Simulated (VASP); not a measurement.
The cell holds one Na (bcc) (211) slab, with vacuum along c, ions free to move until forces fall under 0.03 eV/Å, no reconstruction beyond this cell, dipole correction on.

Consider the following.

```yaml
crystal:
  lattice:
    - [3.62772, 0.00000, 0.00000]
    - [0.00000, 5.92404, 0.00000]
    - [0.00000, 0.00000, 30.14086]
  atoms:
    - { symbol: Na, position: [0.66201, 0.50000, 0.27374] }
    - { symbol: Na, position: [0.00480, 0.00000, 0.32958] }
    - { symbol: Na, position: [0.33320, 0.50000, 0.38642] }
    - { symbol: Na, position: [0.66674, 0.00000, 0.44371] }
    - { symbol: Na, position: [0.00000, 0.50000, 0.50000] }
    - { symbol: Na, position: [0.33326, 0.00000, 0.55629] }
    - { symbol: Na, position: [0.66680, 0.50000, 0.61358] }
    - { symbol: Na, position: [0.99520, 0.00000, 0.67042] }
    - { symbol: Na, position: [0.33799, 0.50000, 0.72626] }
```

Level of theory: PBE GGA, VASP's PBE PAW potentials (set 64) (plane waves; VASP). Settings: 400 eV cut-off, 8×5×1 Γ-centred mesh, first-order Methfessel-Paxton smearing of 0.10 eV, potentials Na_pv.

Slab and bulk use different k-meshes, so the surface energy is good to a few per cent at best.

```
Quantity                                                    Result
------------------------  ----------------------------------------
surface energy                                          16 meV/Å^2
work function                                              2.69 eV
band gap (on the k-mesh)  none (metal, semimetal or under 0.01 eV)
```

The cell is a thin slab with vacuum, built from Na (bcc): (211) face.
